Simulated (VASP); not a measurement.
Level of theory: PBE GGA, VASP's PBE PAW potentials (set 64) (plane waves; VASP).

Input for VASP

### KPOINTS
```
Automatic mesh
0
gamma
  12 12 12
```

### POSCAR
```
ZrC
1
    0.0000000000     2.3554802709     2.3554802709
    2.3554802709     0.0000000000     2.3554802709
    2.3554802709     2.3554802709    -0.0000000000
Zr C
1 1
Direct
  0.0000000000   0.0000000000   0.0000000000
  0.4893864532   0.5106135468   0.5106135468
```

INCAR:
```
# general
SYSTEM  = ZrC
PREC    = Accurate
ENCUT   = 600
LREAL   = .FALSE.
LASPH   = .TRUE.

# electronic loop
EDIFF   = 1E-7
NELM    = 100
ALGO    = Normal
LMAXMIX = 4

# smearing
ISMEAR  = 1
SIGMA   = 0.1

# functional
GGA     = PE

# ions
ISIF    = 2

# output
LWAVE   = .FALSE.
LCHARG  = .FALSE.
```

POTCAR, in this order: Zr_sv C (PBE.64 set). Program: vasp_std.

Task: What will the output report for the number of irreducible k-points (NKPTS), number of bands (NBANDS), largest plane-wave count, number of space-group operations, FFT grid (NGX, NGY, NGZ)?

Result: 
```
Property                                      Result
--------------------------------------  ------------
number of irreducible k-points (NKPTS)           163
number of bands (NBANDS)                          12
largest plane-wave count                         895
number of space-group operations                   8
FFT grid (NGX, NGY, NGZ)                28 × 28 × 28
```

The compound is ZrC in the rock salt structure. This cell was strained or had an atom moved on purpose.
